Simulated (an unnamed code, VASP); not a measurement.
# Ni (Ni wire along [100], 16 atoms a period): VASP beside the unnamed code

Aim: how closely do two programs agree when they are given the same cell, functional and k mesh? Of the first pair: The structure shown is the start of the unnamed-code relaxation below; VASP solves that cell, so the two are compared at the walk's first step.

Method: plane waves, with VASP 6.6.1 beside it; PBE, in the unnamed code.

### 1. Starting point

The cell holds 16 atoms: 16 Ni. Its edges and angles: a = 13.840 Å, b = 12.080 Å, c = 3.520 Å, α = 90.0°, β = 90.0°, γ = 90.0°. Vacuum lies along a and b. The structure's axis is c.

### 2. The unnamed code: relaxation, PBE

The unnamed code runs on its default PAW (the set named soft_2) files.

The two programs are compared at the cell with which this relaxation starts, whose forces are those of its first step.

input.yaml

```yaml
crystal:
  lattice:
    - [13.84, 0.0, 0.0]
    - [0.0, 12.08, 0.0]
    - [0.0, 0.0, 3.52]
  atoms:
    - { symbol: Ni, position: [0.24566474, 0.427152318, 0.0], spin: 0.8 }
    - { symbol: Ni, position: [0.37283237, 0.281456954, 0.0], spin: 0.8 }
    - { symbol: Ni, position: [0.37283237, 0.572847682, 0.0], spin: 0.8 }
    - { symbol: Ni, position: [0.5, 0.427152318, 0.0], spin: 0.8 }
    - { symbol: Ni, position: [0.5, 0.718543046, 0.0], spin: 0.8 }
    - { symbol: Ni, position: [0.62716763, 0.281456954, 0.0], spin: 0.8 }
    - { symbol: Ni, position: [0.62716763, 0.572847682, 0.0], spin: 0.8 }
    - { symbol: Ni, position: [0.75433526, 0.427152318, 0.0], spin: 0.8 }
    - { symbol: Ni, position: [0.37283237, 0.427152318, 0.5], spin: 0.8 }
    - { symbol: Ni, position: [0.37283237, 0.718543046, 0.5], spin: 0.8 }
    - { symbol: Ni, position: [0.5, 0.281456954, 0.5], spin: 0.8 }
    - { symbol: Ni, position: [0.5, 0.572847682, 0.5], spin: 0.8 }
    - { symbol: Ni, position: [0.62716763, 0.427152318, 0.5], spin: 0.8 }
    - { symbol: Ni, position: [0.62716763, 0.718543046, 0.5], spin: 0.8 }
    - { symbol: Ni, position: [0.75433526, 0.281456954, 0.5], spin: 0.8 }
    - { symbol: Ni, position: [0.75433526, 0.572847682, 0.5], spin: 0.8 }
magnetization:
  spin_polarized: true
kpoints:
  mp_grid: { grid: [1, 1, 23] }
scf:
  occupations: { method: fermi_dirac, width: 0.05 }
hamiltonian:
  xc: pbe
relax:
  cell: { fix: [a, b, alpha, beta, gamma] }
  max_steps: 60
```

Started as:

```
> dft run input.yaml --threads 4 --pin off --max-ram 16384MiB --backend cpu --events-out ev --progress --plain --runs-dir out
```

Numbers of over 12 decimals in the logs are rounded to 6 here.

Output:

```text
Engine: dft, aarch64-unknown-linux-gnu
Pseudopotentials: kind: paw
Pseudopotential: Ni, paw, valence charge 18, recommended cutoff 420 eV (normal), Ni.paw
Functional definition: PBE
  parameter kappa = 0.804
  parameter beta = 0.066725
  exchange = pbe_x(kappa = kappa, mu = beta*pi^2/3)
  correlation = pbe_c(beta = beta)
Crystal: 16 atoms, lattice volume = 588.499 Å³
Basis set: ecut = 420 eV, 11445 PW (Γ), exchange–correlation on 192×162×48 points (8 copies of the dense FFT grid, shifted against one another)
Bands: 181, of which v1, the nominal top of the filled ones, is band 144 counted from 1 (143 counted from 0)
Symmetry: 2 space group operations
Space group: Pm (ITA 6), of the structure as read, at distance tolerance 8.4e-5 Å
Magnetic group: BNS 6.18 (UNI 25), of the structure as read, at distance tolerance 8.4e-5 Å
k-points: 12 of 23
Non-local potential: Ni, projectors of the file, l = 0: 3, l = 1: 2, l = 2: 3, l = 3: 1
PAW form: soft (Blöchl's): semilocal exchange-correlation on the pseudo side does not see the compensation charge
PAW one-centre angular grid: Ni, 590 points (default); XC on 64 Gauss nodes
Initial density: superposition of atomic densities (neutral atoms: chi_scale 0, normalization atom)
Starting moments: Σ|m| = 12.8 μB on 16 of 16 sites
Initial wavefunctions: pseudopotential atomic-orbital guess
Functional: x = pbe(κ = 0.804, μ = 0.219515), c = pbe(β = 0.066725)
SCF iter   1: F=—  HF=-93404.476445 eV  |F-HF|=—  |Δ(HF+E_count)|=         —  Δρ=2.65e-2 (↑2.65e-2 ↓1.82e-2)  dr2=2.98e1  dr2_m=1.02e0  M=13.346 μB ∫|m|=13.941 μB  β_m=0.30  ethr=3.10e-3  ⟨swp⟩=7.5  Hψ=19462  notcnv=0  defer=323
Mixer restart at iter 1: flushing history
preconditioner: auto → LDOS  [metal: Δε(μ)=0.004 eV  Ē_g=6.130 eV  σ=0.050 eV  W_gap=0.02  n_scr=152 (ndim 8)  ℏωp=19.4 eV  f_vac=0.565  D(μ)=42.12/eV (n_scr^D=422)]
spin=Collinear: LDOS preconditioning applied to the charge; magnetization (m = ρ↑ − ρ↓) channel mixes plain (no charge-response kernel on spin).
SCF iter   2: F=—  HF=-93407.636681 eV  |F-HF|=—  |Δ(HF+E_count)|=    3.16e0  Δρ=2.30e-2 (↑2.30e-2 ↓1.20e-2)  dr2=8.09e0  dr2_m=5.47e-1  M=13.224 μB ∫|m|=14.043 μB  β_m=0.39  ethr=3.10e-3  ⟨swp⟩=2.1  Hψ=7199  notcnv=0  defer=490
SCF iter   3: F=—  HF=-93416.377146 eV  |F-HF|=—  |Δ(HF+E_count)|=    8.74e0  Δρ=7.87e-3 (↑6.04e-3 ↓7.87e-3)  dr2=5.84e-1  dr2_m=1.68e-1  M=13.199 μB ∫|m|=14.294 μB  β_m=0.41  ethr=2.81e-3  ⟨swp⟩=2.6  Hψ=7071  notcnv=0  defer=495
SCF iter   4: F=—  HF=-93419.240993 eV  |F-HF|=—  |Δ(HF+E_count)|=    2.86e0  Δρ=5.76e-3 (↑5.76e-3 ↓4.26e-3)  dr2=4.05e-1  dr2_m=2.38e-2  M=12.801 μB ∫|m|=14.155 μB  β_m=0.67  ethr=2.03e-4  ⟨swp⟩=2.8  Hψ=6790  notcnv=0  defer=495
SCF iter   5: F=—  HF=-93420.968317 eV  |F-HF|=—  |Δ(HF+E_count)|=    1.73e0  Δρ=3.90e-3 (↑3.01e-3 ↓3.90e-3)  dr2=1.56e-1  dr2_m=2.39e-2  M=12.272 μB ∫|m|=13.903 μB  β_m=0.65  ethr=1.41e-4  ⟨swp⟩=2.9  Hψ=8061  notcnv=0  defer=501
SCF iter   6: F=—  HF=-93420.999827 eV  |F-HF|=—  |Δ(HF+E_count)|=         —  Δρ=5.51e-3 (↑1.59e-3 ↓5.51e-3)  dr2=9.64e-2  dr2_m=6.38e-2  M=11.874 μB ∫|m|=13.477 μB  β_m=0.65  ethr=5.40e-5  ⟨swp⟩=2.0  Hψ=6860  notcnv=0  defer=519
SCF iter   7: F=—  HF=-93421.000599 eV  |F-HF|=—  |Δ(HF+E_count)|=   7.72e-4  Δρ=2.59e-3 (↑8.35e-4 ↓2.59e-3)  dr2=2.47e-2  dr2_m=1.17e-2  M=11.867 μB ∫|m|=13.445 μB  β_m=0.82  ethr=3.35e-5  ⟨swp⟩=2.2  Hψ=5453  notcnv=0  defer=519
SCF iter   8: F=—  HF=-93421.015337 eV  |F-HF|=—  |Δ(HF+E_count)|=   1.47e-2  Δρ=1.37e-3 (↑6.60e-4 ↓1.37e-3)  dr2=1.55e-2  dr2_m=9.45e-4  M=11.809 μB ∫|m|=13.377 μB  β_m=0.70  ethr=8.56e-6  ⟨swp⟩=2.1  Hψ=8039  notcnv=0  defer=519
SCF iter   9: F=—  HF=-93421.013592 eV  |F-HF|=—  |Δ(HF+E_count)|=   1.75e-3  Δρ=3.13e-4 (↑1.79e-4 ↓3.13e-4)  dr2=6.28e-4  dr2_m=1.21e-4  M=11.802 μB ∫|m|=13.373 μB  β_m=0.72  ethr=5.38e-6  ⟨swp⟩=2.0  Hψ=7193  notcnv=0  defer=519
[...]
spin=Collinear: LDOS preconditioning applied to the charge; magnetization (m = ρ↑ − ρ↓) channel mixes plain (no charge-response kernel on spin).
[...]
SCF iter   7: F=—  HF=-93425.050241 eV  |F-HF|=—  |Δ(HF+E_count)|=   1.30e-6  Δρ=9.51e-6 (↑7.92e-6 ↓9.51e-6)  dr2=6.40e-7  dr2_m=1.58e-7  M=11.239 μB ∫|m|=12.788 μB  β_m=0.62  ethr=1.15e-9  ⟨swp⟩=2.0  Hψ=6470  notcnv=0
SCF iter   8: F=—  HF=-93425.050241 eV  |F-HF|=—  |Δ(HF+E_count)|=   1.33e-8  Δρ=5.89e-6 (↑5.89e-6 ↓3.76e-6)  dr2=1.95e-7  dr2_m=2.08e-8  M=11.239 μB ∫|m|=12.788 μB  β_m=0.56  ethr=2.22e-10  ⟨swp⟩=2.0  Hψ=7097  notcnv=0
SCF iter   9: F=—  HF=-93425.050241 eV  |F-HF|=—  |Δ(HF+E_count)|=   2.64e-8  Δρ=2.58e-6 (↑1.51e-6 ↓2.58e-6)  dr2=2.17e-8  dr2_m=7.69e-9  M=11.239 μB ∫|m|=12.788 μB  β_m=0.56  ethr=6.78e-11  ⟨swp⟩=2.2  Hψ=7346  notcnv=0
SCF iter  10: F=—  HF=-93425.050241 eV  |F-HF|=—  |Δ(HF+E_count)|=   3.07e-9  Δρ=1.00e-6 (↑7.47e-7 ↓1.00e-6)  dr2=3.52e-9  dr2_m=1.80e-9  M=11.239 μB ∫|m|=12.788 μB  β_m=0.70  ethr=7.54e-12  ⟨swp⟩=2.9  Hψ=8389  notcnv=0
SCF iter  11: F=—  HF=-93425.050241 eV  |F-HF|=—  |Δ(HF+E_count)|=   1.79e-8  Δρ=7.47e-7 (↑7.13e-7 ↓7.47e-7)  dr2=4.26e-9  dr2_m=6.24e-10  M=11.239 μB ∫|m|=12.788 μB  β_m=0.62  ethr=1.22e-12  ⟨swp⟩=2.5  Hψ=8027  notcnv=0
SCF iter  12: F=—  HF=-93425.050241 eV  |F-HF|=—  |Δ(HF+E_count)|=  8.59e-10  Δρ=4.31e-7 (↑2.92e-7 ↓4.31e-7)  dr2=6.85e-10  dr2_m=3.00e-10  M=11.239 μB ∫|m|=12.788 μB  β_m=0.72  ethr=1.22e-12  ⟨swp⟩=2.0  Hψ=7706  notcnv=0
SCF iter  13: F=—  HF=-93425.050241 eV  |F-HF|=—  |Δ(HF+E_count)|=  4.22e-10  Δρ=2.40e-7 (↑2.40e-7 ↓2.21e-7)  dr2=4.63e-10  dr2_m=3.90e-11  M=11.239 μB ∫|m|=12.788 μB  β_m=0.65  ethr=1.00e-12  ⟨swp⟩=2.0  Hψ=6172  notcnv=0
SCF iter  14: F=—  HF=-93425.050241 eV  |F-HF|=—  |Δ(HF+E_count)|=  1.31e-10  Δρ=1.24e-7 (↑7.86e-8 ↓1.24e-7)  dr2=7.63e-11  dr2_m=1.26e-11  M=11.239 μB ∫|m|=12.788 μB  β_m=0.61  ethr=1.00e-12  ⟨swp⟩=2.1  Hψ=5606  notcnv=0
SCF iter  15: F=—  HF=-93425.050241 eV  |F-HF|=—  |Δ(HF+E_count)|=  1.46e-11  Δρ=1.39e-7 (↑2.56e-8 ↓1.39e-7)  dr2=1.76e-10  dr2_m=1.56e-11  M=11.239 μB ∫|m|=12.788 μB  β_m=0.73  ethr=1.00e-12  ⟨swp⟩=1.0  Hψ=4344  notcnv=0
SCF iter  16: F=-93425.050241 eV  HF=-93425.050241 eV  |F-HF|=8.73e-11  |Δ(HF+E_count)|=  1.02e-10  Δρ=6.30e-8 (↑2.76e-8 ↓6.30e-8)  dr2=2.43e-11  dr2_m=3.43e-12  M=11.239 μB ∫|m|=12.788 μB  ethr=1.00e-12  ⟨swp⟩=3.0  Hψ=12970  notcnv=0
SCF 14 converged in 16 iterations: F = -93425.050241 eV  dr2 = 2.43e-11
  greatest PAW one-centre occupation: 1.001 electrons in one spin orbital (limit 2), on the Ni atom at site 0 (counted from 0), in its partial waves of l = 1
relax step  14: F+E_penalty+E_count = -93425.05024054 eV  Δ(F+E_penalty+E_count) = +2.393e-2 eV  max|allowed force component| = 3.844e-3 eV/Å  Δτ_max = 0.0000 Å  P = -0.017 GPa  Ω = 405.232 Å³  fix = [a, b, alpha, beta, gamma]  reactions: a -0.040, b -0.010 GPa; gamma -0.007 GPa/rad  stress off target by 3.05e-3 GPa on what of the cell is left free  SCF on the basis re-selected at this cell (its energy is not comparable with the rows above)  (16 SCF iters)
basis re-selected at this cell: Δ(F+E_penalty+E_count) = +2.393e-2 eV, ΔP = +0.006 GPa vs the last step (what re-selecting the basis moved, of the pressure what is left beyond the Pulay correction that the steps carried, after the strain that the cell walked since its last selection, with what the two solves' SCF thresholds leave and, on support functions, any second-order correction that the steps lacked; it is no measure of the basis error at this ecutwfc). The dense FFT grid was sized anew with the basis: this SCF ran on 96×81×18 points, the steps before it on 96×81×24, so part of this shift can come from that change (see relax.cell in the input reference). [rest of the remark cut]
SCF converged after 16 iterations
Magnetization: 11.2389 μB (149.6195 up, 138.3805 down)
Absolute magnetization: 12.7997 μB (∫|ρ↑−ρ↓|, with the PAW one-centre terms)
Spin contamination: 0.1694 ħ² per cell (⟨S²⟩ above its minimum at these occupations)
Per-site moments (μB) at R_I (Å): [(0.795179, 0.992811), (0.770394, 0.993536), (0.743648, 0.992811), (0.714640, 0.999827), (0.737289, 0.999827), (0.725775, 0.999827), (0.718073, 0.998512), (0.735717, 0.999827), (0.677820, 0.994099), (0.764851, 0.972712), (0.703593, 0.999827), (0.755457, 0.972712), (0.789359, 0.976411), (0.750430, 0.998512), (0.743391, 0.976411), (0.739447, 0.999827)]
Free energy (F): -93425.050241 eV
Harris-Foulkes:  -93425.050241 eV  (|F-HF|=8.73e-11)
Internal energy: -93424.772107 eV  (E = F + TS)
E sigma→0 (E₀):  -93424.911174 eV
Entropy (-TS):   -0.278134 eV (-17.383 meV/atom)
Fermi energy:    5.250893 eV
--- Per-component energies (eV) ---
  E_band       = -8217.198218
  E_kinetic    = 4511.442513
  E_local      = -222115.956581  (includes V_loc(G=0)·N_el)
  E_nonlocal   = 10209.321795
  E_hartree    = 104683.190072
  E_xc         = -1340.855997
  E_vxc        = -1727.370592  (∫ρ·V_xc dr)
  E_paw        = -26107.163801  (= ΣΔE_a)
  E_vpaw       = -8461.024883  (= ΣTr[D̂ρ^β])
  E_aug_tail   = 0.008849  (compensation charges beyond the density's cutoff)
  E_ewald      = 36735.241043
  E_smearing   = -0.278134  (= −TS)
  E_closure    = 0.000000  (closes the sum)
  Σ components = -93425.050241   (vs F -93425.050241, Δ=0.00e0)
--- Forces (eV/Å), atoms counted from 1 ---
  atom   1  Ni    -0.00251943    -0.00056596     0.00000000
  atom   2  Ni    -0.00027631    -0.00202133     0.00000000
  atom   3  Ni     0.00017377     0.00064163     0.00000000
  atom   4  Ni     0.00249181    -0.00144020     0.00000000
  atom   5  Ni     0.00062929     0.00208991     0.00000000
  atom   6  Ni    -0.00016318    -0.00120541     0.00000000
  atom   7  Ni    -0.00200716    -0.00384447     0.00000000
  atom   8  Ni     0.00046353     0.00139314     0.00000000
  atom   9  Ni     0.00155726     0.00257152     0.00000000
  atom  10  Ni    -0.00227746     0.00130176     0.00000000
  atom  11  Ni     0.00138568     0.00068279     0.00000000
  atom  12  Ni     0.00029320    -0.00137417     0.00000000
  atom  13  Ni    -0.00186722    -0.00002304     0.00000000
  atom  14  Ni    -0.00015705     0.00058435     0.00000000
  atom  15  Ni    -0.00074613    -0.00109323     0.00000000
  atom  16  Ni     0.00301816     0.00230277     0.00000000
  max |Σ_I F_I| component: 1.26e-6 eV/Å
--- Stress (GPa, compression-positive) ---
       -0.039610       0.006646       0.000000
        0.006646      -0.009756       0.000000
        0.000000       0.000000      -0.003051
  P = ⅓ Tr σ = -0.0175 GPa (-0.175 kbar)
--- Relaxed structure (13 steps of the walk, 13 accepted, 1 SCFs on fresh bases) ---
  F+E_penalty+E_count = -93425.05024054 eV   max|allowed force component| = 3.844e-3 eV/Å   (the final SCF, on the basis selected at the relaxed cell)
  cell:  # Å, volume = 405.2321 Å³
    - [13.84, 0, 0.0]
    - [0, 12.08, 0.0]
    - [0.0, 0.0, 2.423822]
  atoms:
    - { symbol: Ni, position: [0.215564, 0.406888, 0.0] }
    - { symbol: Ni, position: [0.322396, 0.249492, 0.0] }
    - { symbol: Ni, position: [0.304515, 0.578091, 0.0] }
    - { symbol: Ni, position: [0.520783, 0.416698, 0.0] }
    - { symbol: Ni, position: [0.512958, 0.755362, 0.0] }
    - { symbol: Ni, position: [0.627249, 0.252464, 0.0] }
    - { symbol: Ni, position: [0.618910, 0.589975, 0.0] }
    - { symbol: Ni, position: [0.828447, 0.433962, 0.0] }
    - { symbol: Ni, position: [0.366062, 0.414513, 0.500000] }
    - { symbol: Ni, position: [0.361207, 0.740200, 0.500000] }
    - { symbol: Ni, position: [0.474391, 0.246142, 0.500000] }
    - { symbol: Ni, position: [0.463093, 0.583741, 0.500000] }
    - { symbol: Ni, position: [0.676111, 0.423014, 0.500000] }
    - { symbol: Ni, position: [0.664770, 0.755288, 0.500000] }
    - { symbol: Ni, position: [0.780071, 0.267421, 0.500000] }
    - { symbol: Ni, position: [0.772142, 0.595358, 0.500000] }
```

The job ended after 37 min (4 threads of Arm Neoverse V1, shared host; peak memory 3.1 GiB).

Reading the cycles: dr2 is the Hartree energy of the density residual (eV), the measure of convergence; HF is the Harris–Foulkes estimate of the energy, which meets the free energy F at convergence.

(Part 1 of 3 ends here.)

[Lines on the potential files, build, host, timing and source positions are cut from VASP's logs without a mark.]

[Logs are printed without paths, hosts, clocks, repeated set-up lines and the standing remarks that a program may print on its own settings, such as how far it seeks lower states.]

[Hosts, paths, dates, database ids (printed as entryN), source tags and the programs' standing remarks are cut or masked in the printed files.]

[VASP runs that did not converge can be left out without a line of their own.]
